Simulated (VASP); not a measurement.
# NiTe2 (P1) in VASP: single point with r2SCAN

Aim: the single point of NiTe2 with r2SCAN.

All numbers are computed with VASP 6.6.1; they aren't measurements. Logs are shortened: lines on timing, memory, paths and dates and some standing lists are left out, and cuts for length are marked.

**1. The cell of the first run**

The typed cell holds 12 atoms: a = 7.688 Å, b = 7.688 Å, c = 5.313 Å, α = 90.00°, β = 90.00°, γ = 120.00°.

**2. Single point, r2SCAN**

The input, POSCAR:

```
NiTe2
1.0
    7.6882983470      0.0000000000      0.0000000000
   -3.8441491735      6.6582616803      0.0000000000
    0.0000000000      0.0000000000      5.3128833838
Ni Te
4 8
Direct
    0.0006191658      0.0015229200     -0.0054277495
    0.0010378905      0.5006794806      0.0034111421
    0.5002436815     -0.0034830412      0.0003636443
    0.4979859418      0.4969191899     -0.0001601767
    0.1685412494      0.3352742964      0.2434999804
    0.3334190076      0.1658335243      0.7565720362
    0.1662280590      0.8350633044      0.2443170509
    0.3339639454      0.6698508130      0.7547159820
    0.6657358447      0.3327188246      0.2436678742
    0.8328502971      0.1660592589      0.7541242129
    0.6645211051      0.8311510220      0.2472277114
    0.8347924061      0.6660550776      0.7567090616
```

The input, INCAR.step1:

```
PREC = Accurate
ENCUT = 520
ISMEAR = -1
SIGMA = 0.052
LREAL = F
LASPH = T
NELM = 100
NBANDS = 56
GGA = PE
ALGO = Normal
EDIFF = 1E-4
LWAVE = T
LCHARG = F
```

The input, INCAR.step2:

```
PREC = Accurate
ENCUT = 520
EDIFF = 1E-6
ISMEAR = -1
SIGMA = 0.052
LREAL = F
LASPH = T
NELM = 100
ALGO = Normal
ISIF = 2
LWAVE = F
LCHARG = F
METAGGA = R2SCAN
LMIXTAU = T
NBANDS = 56
ISTART = 1
```

The input, KPOINTS:

```
Automatic mesh
0
Gamma
  3 3 4
```

Potentials or basis: VASP PAW PBE potentials, release 64 (Ni, Te).

Started as:

```
$ cat potpaw_PBE.64/Ni/POTCAR potpaw_PBE.64/Te/POTCAR > POTCAR
$ cp INCAR.step1 INCAR
$ mpirun -np 1 vasp_std > vasp.out
$ cp INCAR.step2 INCAR
$ mpirun -np 1 vasp_std > vasp.out
```

OUTCAR:

```text
PREC = Accurate
   ENCUT = 520
   EDIFF = 1E-6
   ISMEAR = -1
   LREAL = F
   LASPH = T
   NELM = 100
   ISIF = 2
   METAGGA = R2SCAN
   ISTART = 1

 ion  position               nearest neighbor table
   1  0.001  0.002  0.995-   6 2.55  10 2.55  12 2.57   7 2.58   5 2.59  11 2.61
   2  0.001  0.501  0.003-   5 2.56  12 2.57   7 2.57   9 2.57   8 2.58  10 2.59
   3  0.500  0.997  0.000-   8 2.54  11 2.56  10 2.57   7 2.57   9 2.59   6 2.59
   4  0.498  0.497  1.000-   5 2.55   6 2.56   9 2.56  11 2.58  12 2.59   8 2.59
   5  0.169  0.335  0.243-   4 2.55   2 2.56   1 2.59   6 3.41   8 3.42  10 3.43   8 3.51  10 3.52
                             6 3.52
   6  0.333  0.166  0.757-   1 2.55   4 2.56   3 2.59   7 3.40   9 3.40   5 3.41   7 3.50   9 3.51
                             5 3.52
   7  0.166  0.835  0.244-   2 2.57   3 2.57   1 2.58   6 3.40  12 3.40   8 3.42   6 3.50   8 3.50
                            12 3.50
   8  0.334  0.670  0.755-   3 2.54   2 2.58   4 2.59   7 3.42  11 3.42   5 3.42  11 3.48   7 3.50
                             5 3.51
   9  0.666  0.333  0.244-   4 2.56   2 2.57   3 2.59   6 3.40  12 3.41  10 3.42  10 3.51   6 3.51
                            12 3.52
  10  0.833  0.166  0.754-   1 2.55   3 2.57   2 2.59   9 3.42   5 3.43  11 3.44  11 3.50   9 3.51
                             5 3.52
  11  0.665  0.831  0.247-   3 2.56   4 2.58   1 2.61   8 3.42  12 3.43  10 3.44   8 3.48  10 3.50
                            12 3.51
  12  0.835  0.666  0.757-   1 2.57   2 2.57   4 2.59   7 3.40   9 3.41  11 3.43   7 3.50  11 3.51
                             9 3.52

  LATTYP: Found a hexagonal cell.
 ALAT       =     7.6882983470
 C/A-ratio  =     0.6910350176

  Lattice vectors:

 A1 = (   7.6882983470,   0.0000000000,   0.0000000000)
 A2 = (  -3.8441491735,   6.6582616803,   0.0000000000)
 A3 = (   0.0000000000,   0.0000000000,   5.3128833838)

Analysis of symmetry for initial positions (statically):
=====================================================================
 Subroutine PRICEL returns:
 Original cell was already a primitive cell.

 Routine SETGRP: Setting up the symmetry group for a
 hexagonal supercell.

 Subroutine GETGRP returns: Found  1 space group operations
 (whereof  1 operations were pure point group operations)
 out of a pool of 24 trial point group operations.

The static configuration has the point symmetry C_1 .

Analysis of symmetry for dynamics (positions and initial velocities):
=====================================================================
 Subroutine PRICEL returns:
 Original cell was already a primitive cell.

 Routine SETGRP: Setting up the symmetry group for a
 hexagonal supercell.

 Subroutine GETGRP returns: Found  1 space group operations
 (whereof  1 operations were pure point group operations)
 out of a pool of 24 trial point group operations.

The dynamic configuration has the point symmetry C_1 .

 Subroutine INISYM returns: Found  1 space group operations
 (whereof  1 operations are pure point group operations),
 and found     1 'primitive' translations

----------------------------------------------------------------------------------------

                                     Primitive cell

  volume of cell :     271.9702

  direct lattice vectors                    reciprocal lattice vectors
     7.688298347  0.000000000  0.000000000     0.130067793  0.075094675  0.000000000
    -3.844149173  6.658261680  0.000000000     0.000000000  0.150189351  0.000000000
     0.000000000  0.000000000  5.312883384     0.000000000  0.000000000  0.188221711

  length of vectors
     7.688298347  7.688298347  5.312883384     0.150189351  0.150189351  0.188221711

  position of ions in fractional coordinates (direct lattice)
     0.000619166  0.001522920  0.994572250
     0.001037891  0.500679481  0.003411142
     0.500243682  0.996516959  0.000363644
     0.497985942  0.496919190  0.999839823
     0.168541249  0.335274296  0.243499980
     0.333419008  0.165833524  0.756572036
     0.166228059  0.835063304  0.244317051
     0.333963945  0.669850813  0.754715982
     0.665735845  0.332718825  0.243667874
     0.832850297  0.166059259  0.754124213
     0.664521105  0.831151022  0.247227711
     0.834792406  0.666055078  0.756709062

  ion indices of the primitive-cell ions
   primitive index   ion index
                 1           1
                 2           2
                 3           3
                 4           4
                 5           5
                 6           6
                 7           7
                 8           8
                 9           9
                10          10
                11          11
                12          12

----------------------------------------------------------------------------------------

 KPOINTS: Automatic mesh

Automatic generation of k-mesh.
 Grid dimensions read from file:
 generate k-points for:    3    3    4

 Generating k-lattice:

  Cartesian coordinates                     Fractional coordinates (reciprocal lattice)
     0.043355931  0.025031558  0.000000000     0.333333333 -0.000000000  0.000000000
     0.000000000  0.050063117  0.000000000     0.000000000  0.333333333  0.000000000
     0.000000000  0.000000000  0.047055428     0.000000000  0.000000000  0.250000000

  Length of vectors
     0.050063117  0.050063117  0.047055428

  Shift w.r.t. Gamma in fractional coordinates (k-lattice)
     0.000000000  0.000000000  0.000000000

 Subroutine IBZKPT returns following result:
 ===========================================

 Found     19 irreducible k-points:

 Following reciprocal coordinates:
            Coordinates               Weight
  0.000000  0.000000  0.000000      1.000000
  0.333333  0.000000  0.000000      2.000000
  0.000000  0.333333  0.000000      2.000000
 -0.333333  0.333333  0.000000      2.000000
  0.333333  0.333333  0.000000      2.000000
  0.000000  0.000000  0.250000      2.000000
[... 11 lines left out ...]
 -0.333333  0.333333  0.500000      2.000000
  0.333333  0.333333  0.500000      2.000000
   k-points           NKPTS =     19   k-points in BZ     NKDIM =     19   number of bands    NBANDS=     56
   number of dos      NEDOS =    301   number of ions     NIONS =     12
   total plane-waves  NPLWV = 144000
   dimension x,y,z NGX =    60 NGY =   60 NGZ =   40
   dimension x,y,z NGXF=   120 NGYF=  120 NGZF=   80
   ions per type =               4   8
   NGX,Y,Z   is equivalent  to a cutoff of  12.97, 12.97, 12.52 a.u.
   NGXF,Y,Z  is equivalent  to a cutoff of  25.95, 25.95, 25.03 a.u.
 SYSTEM =  unknown system
   PREC   = accura    normal or accurate (medium, high low for compatibility)
   ISTART =      1    job   : 0-new  1-cont  2-samecut
   ICHARG =      0    charge: 1-file 2-atom 10-const
   ISPIN  =      1    spin polarized calculation?
   LNONCOLLINEAR =      F non collinear calculations
   LSORBIT =      F    spin-orbit coupling
   LASPH  =      T    aspherical Exc in radial PAW
   ENCUT  =  520.0 eV  38.22 Ry    6.18 a.u.  14.30 14.30  9.88*2*pi/ulx,y,z
   NELM   =    100;   NELMIN=  2; NELMDL=  0     # of ELM steps
   EDIFF  = 0.1E-05   stopping-criterion for ELM
   LREAL  =      F    real-space projection
   EDIFFG = 0.1E-04   stopping-criterion for IOM
   NSW    =      0    number of steps for IOM
   IBRION =     -1    ionic relax: 0-MD 1-quasi-New 2-CG
   NFREE  =      0    steps in history (QN), initial steepest desc. (CG)
   ISIF   =      2    stress and relaxation
   ISYM   =      2    0-nonsym 1-usesym 2-fastsym
   POTIM  = 0.5000    time-step for ionic-motion
   TEBEG  =    0.0;   TEEND  =   0.0 temperature during run
   PSTRESS=    0.0 pullay stress
   NELECT =      88.0000    total number of electrons
   NUPDOWN=      -1.0000    fix difference up-down
   EMIN   =  10.00;   EMAX   =-10.00  energy-range for DOS
   EFERMI =   0.00;   METHOD = LEGACY
   ISMEAR =    -1;   SIGMA  =   0.05  broadening in eV -4-tet -1-fermi 0-gaus
   EFERMI_NEDOS =   21; number of points for ismear=-14 and -15
   IALGO  =     38    algorithm
   IMIX   =      4    mixing-type and parameters
     AMIX     =   0.40;   BMIX     =  1.00
     AMIX_MAG =   1.60;   BMIX_MAG =  1.00
  volume/ion in A,a.u.               =      22.66       152.95
  Fermi-wavevector in a.u.,A,eV,Ry     =   1.123902  2.123868 17.186289  1.263157
  Thomas-Fermi vector in A             =   2.260571
   LORBIT       =      0    0 simple, 1 ext, 2 COOP (PROOUT), +10 PAW based schemes
   METAGGA = R2SCAN    functional components
   LHFCALC =     F    Hartree Fock is set to
   AEXX    =    0.0000 exact exchange contribution
   IVDW    =     0    specifies the selected vdW correction
   LEPSILON=     F    determine dielectric tensor
   LRPA    =     F    only Hartree local field effects (RPA)
 non-spin polarized calculation
  energy-cutoff  :      520.00
  volume of cell :      271.97
 maximum number of plane-waves:      7352
 NGX is ok and might be reduce to    60
   NGX = 29   NGY = 29   NGZ = 19

 number of electron      87.9999982 magnetization

 Free energy of the ion-electron system (eV)
  ---------------------------------------------------
  ext. energy  EPLUGINS =         0.00000000
  ---------------------------------------------------
  free energy    TOTEN  =      -253.91751161 eV

  energy without entropy =     -253.85530708  energy(sigma->0) =     -253.88640934

 E-fermi :   8.1638     XC(G=0): -10.9897

 val. band max:        8.1443506596   @ k =   0.3333  -0.3333   0.2500
 cond. band min:       8.2750382120   @ k =   0.3333   0.3333   0.0000
 fundamental gap:      0.1306875524
 Fermi energy:         8.1637954598

 k-point     1 :       0.0000    0.0000    0.0000
  band No.  band energies     occupation
      1      -6.3410      2.00000
      2      -4.2513      2.00000
      3      -4.2380      2.00000
      4      -4.2273      2.00000
      5      -3.3678      2.00000
      6      -3.3523      2.00000
[... 1110 lines left out ...]
     55      13.6090      0.00000
     56      14.4449      0.00000

------------------------ aborting loop because EDIFF is reached ----------------------------------------

  FORCE on cell =-STRESS in cart. coord.  units (eV):
  Direction    XX          YY          ZZ          XY          YZ          ZX
  --------------------------------------------------------------------------------------
  -------------------------------------------------------------------------------------
  Total        2.0165039      2.0188598      1.6222590     -0.0483195      0.0103838      0.1013934
  in kB       11.8792297     11.8931081      9.5567318     -0.2846505      0.0611708      0.5973088
  external PRESSURE =      11.1096899 kB  Pullay stress =       0.0000000 kB

 VOLUME and BASIS-vectors are now :
 -----------------------------------------------------------------------------
  energy-cutoff  :      520.00
  volume of cell :      271.97
      direct lattice vectors                 reciprocal lattice vectors
     7.688298347  0.000000000  0.000000000     0.130067793  0.075094675  0.000000000
    -3.844149173  6.658261680  0.000000000     0.000000000  0.150189351  0.000000000
     0.000000000  0.000000000  5.312883384     0.000000000  0.000000000  0.188221711

 POSITION                                       TOTAL-FORCE (eV/Angst)
 -----------------------------------------------------------------------------------
     -0.00109      0.01014      5.28405        -0.057383     -0.078187      0.230720
     -1.91671      3.33365      0.01812        -0.043570     -0.019992     -0.107645
      0.01526      6.63507      0.00193        -0.117230      0.231094      0.035557
      1.91843      3.30862      5.31203         0.051115      0.207345     -0.059652
      0.00695      2.23234      1.29369        -0.087835     -0.128565      0.090014
      1.92594      1.10416      4.01958         0.061642      0.005666     -0.132898
     -1.93210      5.56007      1.29803         0.010841     -0.015187      0.077237
     -0.00739      4.46004      4.00972         0.084630     -0.217258     -0.087381
      3.83935      2.21533      1.29458         0.069186     -0.068006      0.084599
      5.76484      1.10567      4.00657         0.002309      0.063172     -0.045778
      1.91397      5.53402      1.31349         0.125872      0.046305     -0.002840
      3.85772      4.43477      4.02031        -0.099578     -0.026388     -0.081932
 -----------------------------------------------------------------------------------
    total drift:                               -0.001084     -0.000534      0.003057

  FREE ENERGIE OF THE ION-ELECTRON SYSTEM (eV)
  ---------------------------------------------------
  free  energy   TOTEN  =      -253.9175116083 eV

  energy  without entropy=     -253.8553070799  energy(sigma->0) =     -253.88640934
```

It took 11 min on 1 thread of Intel Xeon 6975P-C (Granite Rapids), shared host; peak memory 0.51 GiB.

Results:

| Property | Result |
| --- | --- |
| Free energy | -253.9175 eV |
| Pressure | 1.1 GPa |
| Largest force | 0.262 eV/Å |
| Band gap on the k mesh | zero (bands 44 and 45 overlap by 0.89 eV) |

Forces in eV/Å, atoms in the order of the input:
```
Ni  -0.057 -0.078  0.231
Ni  -0.044 -0.020 -0.108
Ni  -0.117  0.231  0.036
Ni   0.051  0.207 -0.060
Te  -0.088 -0.129  0.090
Te   0.062  0.006 -0.133
Te   0.011 -0.015  0.077
Te   0.085 -0.217 -0.087
Te   0.069 -0.068  0.085
Te   0.002  0.063 -0.046
Te   0.126  0.046 -0.003
Te  -0.100 -0.026 -0.082
```

Stress tensor (GPa, compression positive):
```
 1.19 -0.03  0.06
-0.03  1.19  0.01
 0.06  0.01  0.96
```

Levels at points of the mesh, in eV from the Fermi level:
```
           k point  band 42  band 43  band 44  band 45  band 46  band 47
(0.00, 0.00, 0.00)    -0.05    -0.04    -0.03     0.12     0.15     0.91
(0.00, 0.00, 0.50)    -0.57    -0.38    -0.37     0.43     0.45     0.46
```

Caveat: the PAW data sets were made with another functional, which shifts forces and pressure a little; spin-orbit coupling is left out, which moves the levels of the heavy elements. Spin polarisation is off, so any magnetic state and its effect on volume and gap are missing.

The gap in the log of VASP goes by the Fermi energy; the results here count the filled bands.